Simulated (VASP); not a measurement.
These are PBEsol GGA, VASP's PBE PAW potentials (set 64) (plane waves; VASP 6.6.1) values and carry that method's errors.

The input files of a VASP run:

KPOINTS:
```
kpoints
0
G
 14 14 14
```

**INCAR**
```
# general
SYSTEM  = NbN
PREC    = Accurate
ENCUT   = 620   # plane-wave cut-off (eV)
LREAL   = .FALSE.   # projection in real space or not
LASPH   = .TRUE.   # aspherical one-centre terms

# electronic loop
EDIFF   = 1E-6
NELM    = 100
ALGO    = Normal
LMAXMIX = 4   # l cut-off of mixed one-centre charges

# smearing
ISMEAR  = 1
SIGMA   = 0.1   # width (eV)

# functional
GGA     = PS

# ions
IBRION  = 2
NSW     = 40
ISIF    = 3   # ions, shape and volume
EDIFFG  = -0.02   # ionic stop

# output
LWAVE   = .FALSE.
LCHARG  = .FALSE.
```

POSCAR:
```
NbN
1
    0.0000000000     2.1886747133     2.1886747133
    2.1886747133    -0.0000000000     2.1886747133
    2.1886747133     2.1886747133     0.0000000000
Nb N
1 1
Direct
  1.0000000000   0.0000000000   0.0000000000
  0.5000000000   0.5000000000   0.5000000000
```

POTCAR, in this order: Nb_sv N (PBE.64 set). Program: vasp_std.

What VASP printed:

File OSZICAR:
```
       N       E                     dE             d eps       ncg     rms          rms(c)
DAV:   1     0.195436841304E+03    0.19544E+03   -0.11694E+04  2704   0.169E+03
DAV:   2    -0.126517299631E+02   -0.20809E+03   -0.20071E+03  3073   0.547E+02
DAV:   3    -0.244310804686E+02   -0.11779E+02   -0.11344E+02  3898   0.113E+02
DAV:   4    -0.251258262272E+02   -0.69475E+00   -0.69132E+00  3940   0.272E+01
DAV:   5    -0.251590747535E+02   -0.33249E-01   -0.33221E-01  4211   0.434E+00    0.128E+01
DAV:   6    -0.220611196522E+02    0.30980E+01   -0.14418E+01  4455   0.386E+01    0.459E+00
DAV:   7    -0.219248465060E+02    0.13627E+00   -0.72498E-01  3796   0.992E+00    0.281E+00
DAV:   8    -0.219057330846E+02    0.19113E-01   -0.18495E-01  3605   0.457E+00    0.697E-01
DAV:   9    -0.219028114825E+02    0.29216E-02   -0.36789E-02  3915   0.203E+00    0.456E-01
DAV:  10    -0.219025793691E+02    0.23211E-03   -0.24838E-03  3659   0.651E-01    0.123E-01
DAV:  11    -0.219025091458E+02    0.70223E-04   -0.50377E-04  3573   0.229E-01    0.307E-02
DAV:  12    -0.219025104228E+02   -0.12770E-05   -0.26610E-05  4049   0.700E-02    0.885E-03
DAV:  13    -0.219025105482E+02   -0.12542E-06   -0.13979E-06  2336   0.156E-02
   1 F= -.21902511E+02 E0= -.21902274E+02  d E =-.219025E+02
```

### OUTCAR
```
------------------------ aborting loop because EDIFF is reached ----------------------------------------
  FORCE on cell =-STRESS in cart. coord.  units (eV):
  Direction    XX          YY          ZZ          XY          YZ          ZX
  --------------------------------------------------------------------------------------
  Total       -0.0067650     -0.0067650     -0.0067650      0.0000000     -0.0000000      0.0000000
  in kB       -0.5168976     -0.5168976     -0.5168976      0.0000000     -0.0000000      0.0000000
  external PRESSURE =      -0.5168976 kB  Pullay stress =       0.0000000 kB
  volume of cell :       20.97
      direct lattice vectors                 reciprocal lattice vectors
     0.000000000  2.188674713  2.188674713    -0.228448749  0.228448749  0.228448749
     2.188674713  0.000000000  2.188674713     0.228448749 -0.228448749  0.228448749
     2.188674713  2.188674713  0.000000000     0.228448749  0.228448749 -0.228448749
  FREE ENERGIE OF THE ION-ELECTRON SYSTEM (eV)
  ---------------------------------------------------
  free  energy   TOTEN  =       -21.9025105482 eV

  energy  without entropy=      -21.9017996965  energy(sigma->0) =      -21.90227360

 reached required accuracy - stopping structural energy minimisation
```
(Selected blocks of OUTCAR.)

The compound is NbN in the rock salt structure, the cubic δ form, which competes with hexagonal ones. It was relaxed first. VASP warned that the highest band is occupied, so more bands are needed.
